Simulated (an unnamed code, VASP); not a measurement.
# Cross-check of KBiO3 between VASP and the unnamed code, part 2 of 2

Aim: how closely do two programs agree when they are given the same cell, functional and k mesh? The cell is generated by rule, not measured, and may not be a known phase. The cell is taken from a series of runs on this material, whose earlier steps may have relaxed, scaled, displaced or heated it; both programs get it as it stands.

VASP 6.6.1 and the unnamed code.

So far: Starting point; VASP: relaxation of cell and atoms, PBEsol, pair 1.

The structure was built from a prototype and need not be the compound's stable phase.

## Step 3: unnamed code: relaxation of cell and atoms, PBEsol, pair 1

Level of this step: the unnamed code beside VASP: Kohn-Sham DFT, plane waves, PBEsol (unnamed code).

The unnamed code runs on its PAW soft_1 files.

The same cell, functional, mesh and smearing now go to the unnamed code, which takes its cutoff from its data sets.

Contents of input.yaml:

```yaml
crystal:
  lattice:
    - [4.2031162942, 4.2031162942, 0.0]
    - [4.2031162942, 0.0, 4.2031162942]
    - [4.2031162942, 0.0, -4.2031162942]
  atoms:
    - { symbol: K, position: [0.0, 0.0, 0.0] }
    - { symbol: K, position: [0.0, 0.5, 0.5] }
    - { symbol: Bi, position: [0.5, 0.25, 0.75] }
    - { symbol: Bi, position: [0.5, 0.75, 0.25] }
    - { symbol: O, position: [0.4461651417, 0.0538348583, 0.0538348583] }
    - { symbol: O, position: [0.5538348583, 0.4461651417, 0.4461651417] }
    - { symbol: O, position: [0.0, 0.5269174291, -0.0269174291] }
    - { symbol: O, position: [0.0, -0.0269174291, 0.5269174291] }
    - { symbol: O, position: [0.5, -0.0269174291, 0.5269174291] }
    - { symbol: O, position: [0.5, 0.5269174291, -0.0269174291] }
kpoints:
  mp_grid: { grid: [8, 8, 8] }
hamiltonian:
  xc: pbesol
  pseudopotentials: { kind: paw, paw: { folder: soft_1 }, xc_functional: pbe }
scf:
  occupations: { method: methfessel_paxton, width: 0.2 }
output:
  forces: true
  stress: true
  eigenvalues: true
relax:
  adjacent_minimum: "off"
  f_tol: 0.002
  max_steps: 120
  cell: { stress_tol: 0.03 }
```

Launch:

```console
$ dft run input.yaml --threads 4 --pin off --max-ram 16384MiB --backend cpu --events-out ev --progress --plain --runs-dir out
```

Numbers of over 12 decimals in the logs are rounded to 6 here.

Output:

```text
Engine: dft, aarch64-unknown-linux-gnu
Pseudopotentials: kind: paw
Pseudopotential: K, paw, valence charge 9, recommended cutoff 420 eV (normal), soft_1/K.paw
Pseudopotential: Bi, paw, valence charge 15, recommended cutoff 420 eV (normal), soft_1/Bi.paw
Pseudopotential: O, paw, valence charge 6, recommended cutoff 420 eV (normal), soft_1/O.paw
Functional definition: PBEsol
  exchange = pbesol_x
  correlation = pbesol_c
Crystal: 10 atoms, lattice volume = 148.506 Å³
Basis set: ecut = 420 eV, 2891 PW (Γ), exchange–correlation on 80×80×80 points (8 copies of the dense FFT grid, shifted against one another)
Bands: 52, of which v1, the nominal top of the filled ones, is band 42 counted from 1 (41 counted from 0)
Symmetry: 8 space group operations
Space group: Imma (ITA 74), of the structure as read, at distance tolerance 5.3e-5 Å
k-points: 95 of 512
Non-local potential: K, projectors of the file, l = 0: 3, l = 1: 2, l = 2: 2
Non-local potential: Bi, projectors of the file, l = 0: 2, l = 1: 2, l = 2: 2, l = 3: 1
Non-local potential: O, projectors of the file, l = 0: 2, l = 1: 2, l = 2: 1
PAW form: soft (Blöchl's): semilocal exchange-correlation on the pseudo side does not see the compensation charge
PAW frozen core: K, regenerated for the run's functional, and the local potential with it (the file was generated under x = pbe(κ = 0.804, μ = 0.219515), c = pbe(β = 0.066725))
PAW frozen core: Bi, regenerated for the run's functional, and the local potential with it (the file was generated under x = pbe(κ = 0.804, μ = 0.219515), c = pbe(β = 0.066725))
PAW frozen core: O, regenerated for the run's functional, and the local potential with it (the file was generated under x = pbe(κ = 0.804, μ = 0.219515), c = pbe(β = 0.066725))
PAW one-centre angular grid: K, 110 points (default); XC on 64 Gauss nodes
PAW one-centre angular grid: Bi, 590 points (default); XC on 64 Gauss nodes
PAW one-centre angular grid: O, 110 points (default); XC on 64 Gauss nodes
Initial density: superposition of atomic densities (chi_scale 0.1, normalization cell, long waves kept (reshape's long-wave potential 0.00 eV rms))
Initial wavefunctions: pseudopotential atomic-orbital guess
Functional: x = pbesol(κ = 0.804, μ = 0.123457), c = pbesol(β = 0.046)
SCF iter   1: F=—  HF=-30884.761771 eV  |F-HF|=—  |Δ(HF+E_count)|=         —  Δρ=6.22e-2  dr2=6.02e0  ethr=3.10e-3  ⟨swp⟩=9.1  Hψ=23249  notcnv=0  defer=40
preconditioner: auto → Kerker (q_TF=auto, 2.481 Å⁻¹)  [metal: Δε(μ)=0.095 eV  Ē_g=17.332 eV  σ=0.200 eV  W_gap=0.38  n_scr=50 (ndim 8)  ℏωp=27.3 eV  f_vac=0.000  D(μ)=1.17/eV (n_scr^D=0)]
SCF iter   2: F=—  HF=-30883.451794 eV  |F-HF|=—  |Δ(HF+E_count)|=    1.31e0  S|Δr|=    0.00e0  Δρ=3.52e-2  dr2=2.82e0  ethr=3.10e-3  ⟨swp⟩=2.6  Hψ=8753  notcnv=0  defer=339
SCF iter   3: F=—  HF=-30882.344181 eV  |F-HF|=—  |Δ(HF+E_count)|=    1.11e0  S|Δr|=    0.00e0  Δρ=9.55e-3  dr2=3.63e-1  ethr=3.10e-3  ⟨swp⟩=4.5  Hψ=10402  notcnv=0  defer=342
SCF iter   4: F=—  HF=-30882.194595 eV  |F-HF|=—  |Δ(HF+E_count)|=   1.50e-1  S|Δr|=    0.00e0  Δρ=3.95e-3  dr2=4.85e-2  ethr=4.32e-4  ⟨swp⟩=3.1  Hψ=7902  notcnv=0  defer=333
SCF iter   5: F=—  HF=-30882.179608 eV  |F-HF|=—  |Δ(HF+E_count)|=   1.50e-2  S|Δr|=    0.00e0  Δρ=1.30e-3  dr2=3.64e-3  ethr=5.78e-5  ⟨swp⟩=2.1  Hψ=6798  notcnv=0  defer=333
SCF iter   6: F=—  HF=-30882.180846 eV  |F-HF|=—  |Δ(HF+E_count)|=   1.24e-3  S|Δr|=    0.00e0  Δρ=2.47e-4  dr2=1.05e-4  ethr=4.33e-6  ⟨swp⟩=2.0  Hψ=6887  notcnv=0  defer=333
SCF iter   7: F=—  HF=-30882.181007 eV  |F-HF|=—  |Δ(HF+E_count)|=   1.60e-4  S|Δr|=    0.00e0  Δρ=6.98e-5  dr2=8.84e-6  ethr=1.25e-7  ⟨swp⟩=2.0  Hψ=6935  notcnv=0  defer=333
SCF iter   8: F=—  HF=-30882.181028 eV  |F-HF|=—  |Δ(HF+E_count)|=   2.16e-5  S|Δr|=    0.00e0  Δρ=2.30e-5  dr2=1.12e-6  ethr=1.05e-8  ⟨swp⟩=2.1  Hψ=7880  notcnv=0  defer=333
SCF iter   9: F=-30882.181030 eV  HF=-30882.181030 eV  |F-HF|=1.91e-8  |Δ(HF+E_count)|=   1.22e-6  S|Δr|=    0.00e0  Δρ=6.33e-6  dr2=9.38e-8  ethr=1.19e-10  ⟨swp⟩=14.2  Hψ=29766  notcnv=0
SCF 1 converged in 9 iterations: F = -30882.181030 eV  dr2 = 9.38e-8
  greatest PAW one-centre occupation: 0.993 electrons in one spin orbital (limit 2), on the Bi atom at site 3 (counted from 0), in its partial waves of l = 2
relax step   1: F+E_penalty+E_count = -30882.18102963 eV  Δ(F+E_penalty+E_count) = +0.000e0 eV  max|allowed force component| = 1.007e-1 eV/Å  Δτ_max = 0.0000 Å  P = -0.756 GPa  Ω = 148.506 Å³  (9 SCF iters, dr2 threshold 1.00e-7 eV, accepted)
[...]
relax step   7: F+E_penalty+E_count = -30882.20677475 eV  Δ(F+E_penalty+E_count) = -1.558e-4 eV  max|allowed force component| = 2.545e-4 eV/Å  Δτ_max = 0.0009 Å  P = -0.000 GPa  Ω = 146.697 Å³  energy of the carried Pulay correction = +1.405e-4 eV  (4 SCF iters, dr2 threshold 1.21e-8 eV, accepted)
[...]
relax step   8: F+E_penalty+E_count = -30882.20662848 eV  Δ(F+E_penalty+E_count) = +1.463e-4 eV  max|allowed force component| = 2.807e-4 eV/Å  Δτ_max = 0.0000 Å  P = -0.001 GPa  Ω = 146.697 Å³  stress off target by 3.17e-3 GPa  SCF on the basis re-selected at this cell (its energy is not comparable with the rows above)  (4 SCF iters)
basis re-selected at this cell: Δ(F+E_penalty+E_count) = +1.463e-4 eV, ΔP = -0.001 GPa vs the last step (what re-selecting the basis moved, of the pressure what is left beyond the Pulay correction that the steps carried, after the strain that the cell walked since its last selection, with what the two solves' SCF thresholds leave and, on support functions, any second-order correction that the steps lacked; it is no m [...]
SCF converged after 4 iterations
Stability not checked: this state was not tested for a lower state beside it, because cold or Methfessel-Paxton smearing, or corrected tetrahedra, fill the levels in a way that the test cannot read (fill_not_monotonic; see scf.lower_state_search)
Free energy (F): -30882.206628 eV
Harris-Foulkes:  -30882.206628 eV  (|F-HF|=2.18e-11)
Internal energy: -30882.217917 eV  (E = F + TS)
E sigma→0 (E₀):  -30882.209451 eV
Entropy (-TS):   0.011288 eV (1.129 meV/atom)
Fermi energy:    7.168194 eV
--- Per-component energies (eV) ---
  E_band       = -359.940167
  E_kinetic    = 2022.428059
  E_local      = -5515.965204  (includes V_loc(G=0)·N_el)
  E_nonlocal   = 1173.299309
  E_hartree    = 2002.678425
  E_xc         = -985.716609
  E_vxc        = -1127.114612  (∫ρ·V_xc dr)
  E_paw        = -23492.100479  (= ΣΔE_a)
  E_vpaw       = -917.949596  (= ΣTr[D̂ρ^β])
  E_aug_tail   = 0.005139  (compensation charges beyond the density's cutoff)
  E_ewald      = -6087.453645
  E_core_change = 0.607087  (= ΣΔE_core)
  E_smearing   = 0.011288  (= −TS)
  E_closure    = 0.000000  (closes the sum)
  Σ components = -30882.206628   (vs F -30882.206628, Δ=0.00e0)
--- Forces (eV/Å), atoms counted from 1 ---
  atom   1  K      0.00028071    -0.00028071    -0.00000000
  atom   2  K     -0.00028071     0.00028071     0.00000000
  atom   3  Bi    -0.00000000    -0.00000000    -0.00000000
  atom   4  Bi     0.00000000    -0.00000000    -0.00000000
  atom   5  O      0.00008335    -0.00008335     0.00000000
  atom   6  O     -0.00008335     0.00008335    -0.00000000
  atom   7  O      0.00000000     0.00000000    -0.00023750
  atom   8  O      0.00000000     0.00000000     0.00023750
  atom   9  O     -0.00000000     0.00000000     0.00023750
  atom  10  O      0.00000000     0.00000000    -0.00023750
  max |Σ_I F_I| component: 1.73e-18 eV/Å
--- Stress (GPa, compression-positive) ---
       -0.000354      -0.001057      -0.000000
       -0.001057      -0.000354       0.000000
       -0.000000       0.000000      -0.003174
  P = ⅓ Tr σ = -0.0013 GPa (-0.013 kbar)
--- Band table (eV; the first three rows and the last of 95) ---
  k-point 0: bands = [... 38 lower, 6.3476, 6.4521, 7.0254, 7.1761, 7.2100, 12.3358, 12.3402, 12.5289, ... 6 higher]
  k-point 1: bands = [... 38 lower, 6.3495, 6.4690, 6.9977, 7.1304, 7.2002, 11.5341, 12.5901, 12.7827, ... 6 higher]
  k-point 2: bands = [... 38 lower, 6.4194, 6.5256, 6.9149, 7.0238, 7.2292, 10.5167, 13.2519, 13.3728, ... 6 higher]
  k-point 94: bands = [... 38 lower, 6.2098, 6.2098, 6.7428, 6.7428, 9.5461, 9.5461, 14.1322, 14.1322, ... 6 higher]
--- Relaxed structure (6 steps of the walk, 6 accepted, 2 SCFs on fresh bases) ---
  F+E_penalty+E_count = -30882.20662848 eV   max|allowed force component| = 2.807e-4 eV/Å   (the final SCF, on the basis selected at the relaxed cell)
  cell:  # Å, volume = 146.6966 Å³
    - [4.169305, 4.169305, 0.0]
    - [4.195873, -0.026568, 4.166419]
    - [4.195873, -0.026568, -4.166419]
  atoms:
    - { symbol: K, position: [0.00365092, -0.00365092, -0.00365092] }
    - { symbol: K, position: [-0.00365092, 0.503651, 0.503651] }
    - { symbol: Bi, position: [0.500000, 0.250000, 0.750000] }
    - { symbol: Bi, position: [0.500000, 0.750000, 0.250000] }
    - { symbol: O, position: [0.437766, 0.062234, 0.062234] }
    - { symbol: O, position: [0.562234, 0.437766, 0.437766] }
    - { symbol: O, position: [4.336808689942018e-19, 0.535056, -0.035056] }
    - { symbol: O, position: [4.336808689942018e-19, -0.035056, 0.535056] }
    - { symbol: O, position: [0.500000, -0.035056, 0.535056] }
    - { symbol: O, position: [0.500000, 0.535056, -0.035056] }
```

It took 82 s on 4 threads of Arm Neoverse V2, shared host.

In the SCF lines HF is the Harris–Foulkes energy and dr2 the Hartree energy of the density residual, in eV; the loop may stop once dr2 is under the threshold and the program's other checks hold. Hψ counts applications of the Hamiltonian.

## Step 4: Comparison

Known differences besides the potentials themselves: the cutoff is 420 eV in the unnamed code and 600 eV in VASP; the unnamed code makes its cores anew for this functional, VASP keeps those of its PBE data sets; the unnamed code adds a Pulay correction to the stress that steers its cell, VASP none. Total energies have different zeros and are not compared.

Both answers:

| quantity | unnamed code | VASP | difference |
| --- | --- | --- | --- |
| volume (Å³) | 146.70 | 147.23 | -0.36 % |
| edge a after relaxation, in the typed setting (Å) | 5.896 | 5.904 | -0.13 % |
| edge b after relaxation, in the typed setting (Å) | 5.913 | 5.920 | -0.12 % |

## Step 5: VASP: relaxation of cell and atoms, PBEsol, pair 2

The relaxed volume is the usual yardstick between codes: in a stiff, nearly cubic crystal its relative difference is about their pressure difference at one cell divided by the bulk modulus. This pair takes another cell of the material, with 20 atoms against 10 for the pair before.

Contents of INCAR:

```
SYSTEM = KBiO3
PREC = Accurate
ENCUT = 600
EDIFF = 1E-07
NELM = 120
ISMEAR = 1
SIGMA = 0.2
LREAL = .FALSE.
ALGO = Normal
GGA = PS
NBANDS = 104
LORBIT = 11
LWAVE = .FALSE.
LCHARG = .FALSE.
ISIF = 3
IBRION = 2
NSW = 80
EDIFFG = -0.005
LASPH = .TRUE.
GGA_COMPAT = .FALSE.
NELMIN = 4
KPAR = 4
```

Contents of POSCAR:

```
KBiO3
1.0
    0.0000000000     -4.2031160000     -4.2031160000
    0.0000000000     -4.2031160000      4.2031160000
   -8.4062330000     -4.2031160000      0.0000000000
K Bi O
4 4 12
Direct
    0.7500001487      0.7500001487      0.4999999405
    0.2500000297      0.2500000297      0.4999999405
    0.5000000000      0.5000000000      0.0000000000
    0.0000000000      0.0000000000      0.0000000000
    0.3750000149      0.8750000149      0.2499999703
    0.8750000149      0.3750000149      0.2499999703
    0.1250000446      0.6250000446      0.7499999108
    0.6250000446      0.1250000446      0.7499999108
    0.6630670109      0.6630670109      0.2499999703
    0.0869330189      0.0869330189      0.2499999703
    0.3369330486      0.3369330486      0.7499999108
    0.9130671596      0.9130671596      0.7499999108
    0.5869330189      0.1630670109      0.2499999703
    0.1630670109      0.5869330189      0.2499999703
    0.4130671596      0.8369331676      0.7499999108
    0.8369331676      0.4130671596      0.7499999108
    0.2500000297      0.7500000297      0.4999999405
    0.7500000297      0.2500000297      0.4999999405
    0.0000000000      0.5000000000      0.0000000000
    0.5000000000      0.0000000000      0.0000000000
```

Contents of KPOINTS:

```
Automatic mesh
0
Gamma
6 6 6
0 0 0
```

The projector-augmented-wave data sets are K_sv, Bi_d and O (PBE family, release 64).

Launch:

```console
$ mpirun -np 4 vasp_std
```

Output:

```text
[banner, memory and clock lines left out]
running    4 mpi-ranks, on    1 nodes
[...]
|                                                                             |
|               ----> ADVICE to this user running VASP <----                  |
|                                                                             |
|     You have a (more or less) 'large supercell' and for larger cells it     |
|     might be more efficient to use real-space projection operators.         |
|     Therefore, try LREAL= Auto in the INCAR file.                           |
|     Mind: For very accurate calculation, you might also keep the            |
|     reciprocal projection scheme (i.e. LREAL=.FALSE.).                      |
|                                                                             |

 [... a notice as in an earlier step ...]

 LDA part: xc-table for (Slater+PW92), standard interpolation
 POSCAR, INCAR and KPOINTS ok, starting setup
[...]
entering main loop
[...]
DAV:   4    -0.121927781222E+03   -0.34122E+02   -0.33661E+02  8240   0.702E+01
[...]
DAV:  15    -0.107029783480E+03    0.83254E-06   -0.57247E-06  9048   0.121E-02    0.300E-03
DAV:  16    -0.107029783244E+03    0.23679E-06   -0.72230E-07  7528   0.370E-03    0.964E-04
DAV:  17    -0.107029783175E+03    0.68570E-07   -0.95259E-08  4672   0.134E-03
   1 F= -.10702978E+03 E0= -.10702923E+03  d E =-.107030E+03
[... from here on, the cycles between the ionic steps are left out ...]
   2 F= -.10705697E+03 E0= -.10705653E+03  d E =-.271884E-01
   6 F= -.10706040E+03 E0= -.10705988E+03  d E =-.342178E-02
   7 F= -.10706100E+03 E0= -.10706051E+03  d E =-.597016E-03
   8 F= -.10706218E+03 E0= -.10706179E+03  d E =-.177477E-02
   9 F= -.10706425E+03 E0= -.10706407E+03  d E =-.385022E-02
  10 F= -.10706724E+03 E0= -.10706745E+03  d E =-.683985E-02
  11 F= -.10706815E+03 E0= -.10706909E+03  d E =-.774748E-02
  12 F= -.10706864E+03 E0= -.10706931E+03  d E =-.823869E-02
  13 F= -.10706864E+03 E0= -.10706933E+03  d E =-.823759E-02
  14 F= -.10706868E+03 E0= -.10706938E+03  d E =-.425967E-04
 trial-energy change:   -0.000043  1 .order   -0.000045   -0.000065   -0.000025
 step:   1.0010(harm=  1.0010)  dis= 0.00141  next Energy=  -107.068694 (dE=-0.524E-04)
 reached required accuracy - stopping structural energy minimisation
```

OUTCAR, selected parts (step 5):

```text
  Total       -0.0480896     -0.0263394     -0.0263394      0.0000000      0.0000000      0.0000000
  in kB       -0.2615172     -0.1432369     -0.1432369      0.0000000      0.0000000      0.0000000
  external PRESSURE =      -0.1826637 kB  Pullay stress =       0.0000000 kB

 POSITION                                       TOTAL-FORCE (eV/Angst)
 -----------------------------------------------------------------------------------
     -4.24339     -8.33248      0.00000        -0.000000     -0.000000     -0.000000
     -4.24339     -4.16624      0.00000        -0.000000     -0.000000      0.000000
      0.00000     -4.16624      0.00000        -0.000000     -0.000000     -0.000000
      0.00000     -0.00000      0.00000        -0.000000     -0.000000     -0.000000
     -2.12234     -6.24936      2.08312        -0.002824     -0.000000     -0.000000
     -2.12234     -6.24936     -2.08312        -0.002824     -0.000000      0.000000
     -6.36444     -6.24936      2.08312         0.002824     -0.000000     -0.000000
     -6.36444     -6.24936     -2.08312         0.002824      0.000000     -0.000000
     -2.12037     -6.61838      0.00000        -0.003425      0.000928      0.000000
     -2.12037     -1.71410      0.00000        -0.003425     -0.000928      0.000000
     -6.36641     -5.88034      0.00000         0.003425     -0.000928     -0.000000
     -6.36641    -10.78462      0.00000         0.003425      0.000928     -0.000000
     -2.12037     -4.16624     -1.71410        -0.003425     -0.000000     -0.000928
     -2.12037     -4.16624      1.71410        -0.003425     -0.000000      0.000928
[...]
-----------------------------------------------------------------------------------
    total drift:                               -0.008402      0.003590     -0.000000

  FREE ENERGIE OF THE ION-ELECTRON SYSTEM (eV)
  ---------------------------------------------------
  free  energy   TOTEN  =      -107.0686843106 eV

  energy  without entropy=     -107.0707764712  energy(sigma->0) =     -107.06938170

[... 1 part as in an earlier step ...]

[... 3 further parts left out ...]
[key lines of the parts left out:]
E-fermi :   2.7000
```

## Step 6: unnamed code: relaxation of cell and atoms, PBEsol, pair 2

The same cell, functional, mesh and smearing now go to the unnamed code, which takes its cutoff from its data sets.

The cell is taken from a series of runs on this material, whose earlier steps may have relaxed, scaled, displaced or heated it; both programs get it as it stands.

Contents of input.yaml:

```yaml
crystal:
  lattice:
    - [0.0, -4.2031162942, -4.2031162942]
    - [0.0, -4.2031162942, 4.2031162942]
    - [-8.4062325884, -4.2031162942, 0.0]
  atoms:
    - { symbol: K, position: [0.75, 0.75, 0.5] }
    - { symbol: K, position: [0.25, 0.25, 0.5] }
    - { symbol: K, position: [0.5, 0.5, 0.0] }
    - { symbol: K, position: [0.0, 0.0, 0.0] }
    - { symbol: Bi, position: [0.375, 0.875, 0.25] }
    - { symbol: Bi, position: [0.875, 0.375, 0.25] }
    - { symbol: Bi, position: [0.125, 0.625, 0.75] }
    - { symbol: Bi, position: [0.625, 0.125, 0.75] }
    - { symbol: O, position: [0.6630669933, 0.6630669933, 0.25] }
    - { symbol: O, position: [0.0869330067, 0.0869330067, 0.25] }
    - { symbol: O, position: [0.3369330067, 0.3369330067, 0.75] }
    - { symbol: O, position: [0.9130669933, 0.9130669933, 0.75] }
    - { symbol: O, position: [0.5869330067, 0.1630669933, 0.25] }
    - { symbol: O, position: [0.1630669933, 0.5869330067, 0.25] }
    - { symbol: O, position: [0.4130669933, 0.8369330067, 0.75] }
    - { symbol: O, position: [0.8369330067, 0.4130669933, 0.75] }
    - { symbol: O, position: [0.25, 0.75, 0.5] }
    - { symbol: O, position: [0.75, 0.25, 0.5] }
    - { symbol: O, position: [0.0, 0.5, 0.0] }
    - { symbol: O, position: [0.5, 0.0, 0.0] }
kpoints:
  mp_grid: { grid: [6, 6, 6] }
hamiltonian:
  xc: pbesol
  pseudopotentials: { kind: paw, paw: { folder: soft_1 }, xc_functional: pbe }
scf:
  occupations: { method: methfessel_paxton, width: 0.2 }
output:
  forces: true
  stress: true
  eigenvalues: true
relax:
  adjacent_minimum: "off"
  f_tol: 0.002
  max_steps: 120
  cell: { stress_tol: 0.03 }
```

Launch:

```console
$ dft run input.yaml --threads 4 --pin off --max-ram 16384MiB --backend cpu --events-out ev --progress --plain --runs-dir out
```

Output:

```text
[...]
Crystal: 20 atoms, lattice volume = 297.012 Å³
Basis set: ecut = 420 eV, 5785 PW (Γ), exchange–correlation on 80×80×128 points (8 copies of the dense FFT grid, shifted against one another)
Bands: 104, of which v1, the nominal top of the filled ones, is band 84 counted from 1 (83 counted from 0)
Symmetry: 16 space group operations
[...]
k-points: 30 of 216
[...]
- { symbol: O, position: [0.580666, 0.169377, 0.249957] }
    - { symbol: O, position: [0.169377, 0.580666, 0.249957] }
    - { symbol: O, position: [0.419334, 0.830623, 0.750043] }
    - { symbol: O, position: [0.830623, 0.419334, 0.750043] }
    - { symbol: O, position: [0.250000, 0.750000, 0.5] }
    - { symbol: O, position: [0.750000, 0.250000, 0.5] }
    - { symbol: O, position: [0.0, 0.500000, 0] }
    - { symbol: O, position: [0.500000, 0.0, 0] }
[key lines of the parts left out:]
SCF converged after 5 iterations
Free energy (F): -61764.364465 eV
Fermi energy:    7.185352 eV
P = ⅓ Tr σ = 0.0006 GPa (0.006 kbar)
```

It took 2.1 min on 4 threads of Arm Neoverse V2, shared host.

## Step 7: Comparison

Both answers:

```csv
quantity,unnamed code,VASP,difference
volume (Å³),293.56,294.62,-0.36 %
"edge a after relaxation, in the typed setting (Å)",5.885,5.892,-0.12 %
"edge c after relaxation, in the typed setting (Å)",9.442,9.454,-0.13 %
```

## Step 8: Summary of results

```json
{
 "difference in volume (relaxation of cell and atoms, PBEsol, pair 1)": "-0.36 %",
 "difference in volume (relaxation of cell and atoms, PBEsol, pair 2)": "-0.36 %"
}
```

**Reading.** The difference in volume is -0.36 % (relaxation of cell and atoms, PBEsol, pair 1), within the 1.2 % picked in this series as the mark of a large difference, as far as the stopping tolerances let one tell. How closely two codes agree says nothing of how well the functional describes the real material.

[Lines on the potential files, build, host, timing and source positions are cut from VASP's logs without a mark.]

[Logs are printed without paths, hosts, clocks, repeated set-up lines and the standing remarks that a program may print on its own settings, such as how far it seeks lower states.]

[Hosts, paths, dates, database ids (printed as entryN), source tags and the programs' standing remarks are cut or masked in the printed files.]

[VASP runs that did not converge can be left out without a line of their own.]
